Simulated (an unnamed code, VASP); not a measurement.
# Cross-check of Al2O3 (amorphous Al2O3) between VASP and the unnamed code, part 2 of 2

Wanted: the spread between two codes on one cell, functional and k mesh. Of the first pair: The structure shown is the start of the unnamed-code relaxation below; VASP solves that cell, so the two are compared at the walk's first step.

VASP 6.6.1 and the unnamed code.

So far: Starting point; the unnamed code: relaxation, RPBE; VASP: single point, RPBE, start cell, pair 1.

## Step 3: VASP: single point, RPBE, start cell, pair 1 (continued)

Level of this step: RPBE; plane waves and PAW (Al, O) (VASP).

Numbers of over 12 decimals in the logs are rounded to 6 here.

OUTCAR, selected parts (step 3):

```text
  FREE ENERGIE OF THE ION-ELECTRON SYSTEM (eV)
  ---------------------------------------------------
  free  energy   TOTEN  =     -1082.0731475534 eV

  energy  without entropy=    -1082.0731475534  energy(sigma->0) =    -1082.07314755
```

The run ends at a pressure of 10.47 GPa, with forces up to 1.9 eV/Å.

## Step 4: Side by side

Known differences besides the potentials themselves: fixed occupations in the unnamed code, narrow Gaussian smearing in VASP; the cutoff is 420 eV in the unnamed code and 520 eV in VASP (PREC = Accurate, projectors in real space); the unnamed code makes its cores anew for this functional, VASP keeps those of its PBE data sets. Total energies have different zeros and are not compared.

Forces on 10 of the 155 atoms, those with the largest forces and the largest differences (eV/Å; atoms numbered as in POSCAR):

| atom | unnamed code x, y, z | VASP x, y, z |
| --- | --- | --- |
| Al49 | -0.054, -0.808, 0.135 | -0.040, -0.782, 0.117 |
| O99 | 0.679, -0.076, 0.421 | 0.655, -0.093, 0.406 |
| O106 | -0.818, 0.706, 0.874 | -0.820, 0.688, 0.856 |
| O118 | -0.358, 0.625, -1.550 | -0.350, 0.627, -1.567 |
| O132 | 1.277, 1.224, 0.145 | 1.262, 1.214, 0.144 |
| O135 | 0.522, 0.244, -1.379 | 0.519, 0.248, -1.367 |
| O149 | 1.675, 0.102, -0.993 | 1.668, 0.092, -0.994 |
| O151 | -0.150, 0.830, 0.287 | -0.151, 0.797, 0.283 |
| O152 | -0.327, -0.686, -1.175 | -0.333, -0.683, -1.164 |
| O153 | 1.407, 1.007, 0.449 | 1.392, 1.007, 0.466 |

The forces differ by 9.7 meV/Å r.m.s., which is 2.1 % of the r.m.s. force of 0.469 eV/Å (both taken over all components).

## Step 5: unnamed code: relaxation, RPBE

This run makes the geometry at which the two programs are then compared.

The structure compared here is the end of the unnamed-code relaxation.

This is the run of step 2 again, met here at its other cell.

## Step 6: VASP: single point, RPBE, relaxed atoms in a fixed cell, pair 2

The same cell, functional and mesh now go to VASP, with its own data sets.

INCAR

```
SYSTEM = Al2O3
PREC = Accurate
ENCUT = 520
EDIFF = 1E-06
NELM = 120
ISMEAR = 0
SIGMA = 0.01
LREAL = Auto
ALGO = Normal
GGA = RP
NBANDS = 480
LORBIT = 11
LWAVE = .FALSE.
LCHARG = .FALSE.
ISIF = 2
LASPH = .TRUE.
GGA_COMPAT = .FALSE.
EFERMI = MIDGAP
```

POSCAR

```
Al2O3
1.0
   11.8191000000      0.0000000000      0.0000000000
    0.0000000000     11.8191000000      0.0000000000
    0.0000000000      0.0000000000     11.8191000000
Al O
62 93
Direct
    0.6831300000      0.3126200000      0.4721100000
    0.2108700000      0.2601900000      0.5135800000
    0.1576600000      0.3781900000      0.1941400000
    0.0380000000      0.6950000000      0.4342700000
    0.4394400000      0.6227700000      0.1913700000
    0.3458800000      0.8765500000      0.1270700000
    0.1655300000      0.1874000000      0.7666600000
    0.9270500000      0.5371100000      0.2335900000
    0.6250500000      0.4178000000      0.2713600000
    0.8289900000      0.7617800000      0.8390400000
    0.8246900000      0.8159600000      0.0961400000
    0.9117300000      0.3322600000      0.5904400000
    0.9851900000      0.2108800000      0.0622800000
    0.3669700000      0.3767900000      0.3693700000
    0.4369300000      0.5838100000      0.6935600000
    0.8009700000      0.3578300000      0.0452700000
    0.0068400000      0.3228000000      0.3727300000
    0.9264600000      0.0857600000      0.6947500000
    0.9352600000      0.5870200000      0.9876700000
    0.4634200000      0.1541100000      0.4914400000
    0.6939700000      0.6738400000      0.6254600000
    0.5393700000      0.5804300000      0.4451100000
    0.7834100000      0.1934800000      0.2579900000
    0.5351000000      0.4353000000      0.0133700000
    0.0637200000      0.8179000000      0.6953000000
    0.8678700000      0.1134500000      0.4592500000
    0.1290800000      0.4921800000      0.5561700000
    0.5743400000      0.8242800000      0.0645300000
    0.3242300000      0.7885800000      0.5925800000
    0.7047700000      0.0664300000      0.6190500000
[... 119 atom lines left out ...]
    0.0179400000      0.0712100000      0.0213900000
    0.3439300000      0.8923800000      0.2797100000
    0.8187200000      0.5868900000      0.5953800000
    0.5781500000      0.1759500000      0.1311000000
    0.7771500000      0.7134000000      0.2053100000
    0.9437500000      0.8901900000      0.1610300000
```

KPOINTS

```
Automatic mesh
0
Gamma
1 1 1
0 0 0
```

Potentials, in the order of the species: Al and O (PBE family, release 64).

On the command line:

```
$ export OMP_NUM_THREADS=3
$ mpirun -np 1 vasp_gam
```

Log:

```text
[banner, memory and clock lines left out]
running    1 mpi-ranks, on    1 nodes
[...]
Offloading initialized ...    1 GPUs detected
[...]
[... a notice as in an earlier step ...]

 LDA part: xc-table for (Slater+PW92), standard interpolation
 POSCAR, INCAR and KPOINTS ok, starting setup
[...]
entering main loop
       N       E                     dE             d eps       ncg     rms          rms(c)
DAV:   1     0.640380629079E+04    0.64038E+04   -0.43740E+05   968   0.153E+03
DAV:   2    -0.685551244808E+03   -0.70894E+04   -0.68529E+04  1192   0.364E+02
DAV:   3    -0.123183257285E+04   -0.54628E+03   -0.54241E+03  1136   0.106E+02
DAV:   4    -0.124149781174E+04   -0.96652E+01   -0.96277E+01  1128   0.156E+01
[...]
DAV:  16    -0.108582008238E+04    0.11949E-05   -0.15734E-04  1048   0.283E-02    0.188E-02
DAV:  17    -0.108582008251E+04   -0.13202E-06   -0.69899E-05  1152   0.163E-02    0.926E-03
DAV:  18    -0.108582008235E+04    0.15313E-06   -0.71596E-06  1128   0.484E-03
   1 F= -.10858201E+04 E0= -.10858201E+04  d E =0.000000E+00
```

OUTCAR, selected parts (step 6):

```text
  FREE ENERGIE OF THE ION-ELECTRON SYSTEM (eV)
  ---------------------------------------------------
  free  energy   TOTEN  =     -1085.8200823546 eV

  energy  without entropy=    -1085.8200823546  energy(sigma->0) =    -1085.82008235
```

The run ends at a pressure of 5.10 GPa, with forces up to 0.051 eV/Å.

## Step 7: Side by side

The two programs side by side:

| quantity | unnamed code | VASP | difference |
| --- | --- | --- | --- |
| gap on the k mesh (eV) | 3.685 | 3.677 | +0.007 |

The largest component of a force difference here is 33 meV/Å. A gap on the mesh is an upper bound, since the band edges may lie between its points.

## Step 8: Results

| Quantity | Value |
| --- | --- |
| r.m.s. force difference (single point, RPBE, start cell, pair 1) | 2.1 % of the r.m.s. force |
| difference in gap on the k mesh (single point, RPBE, relaxed atoms in a fixed cell, pair 2) | 0.0074 eV |
| r.m.s. force difference (single point, RPBE, relaxed atoms in a fixed cell, pair 2) | 10 meV/Å |

What this shows: The r.m.s. force difference is 10 meV/Å (single point, RPBE, relaxed atoms in a fixed cell, pair 2), within the 12 meV/Å picked in this series as the mark of a large difference. How closely two codes agree says nothing of how well the functional describes the real material.

[Lines on the potential files, build, host, timing and source positions are cut from VASP's logs without a mark.]

[Logs are printed without paths, hosts, clocks, repeated set-up lines and the standing remarks that a program may print on its own settings, such as how far it seeks lower states.]

[Hosts, paths, dates, database ids (printed as entryN), source tags and the programs' standing remarks are cut or masked in the printed files.]

[VASP runs that did not converge can be left out without a line of their own.]
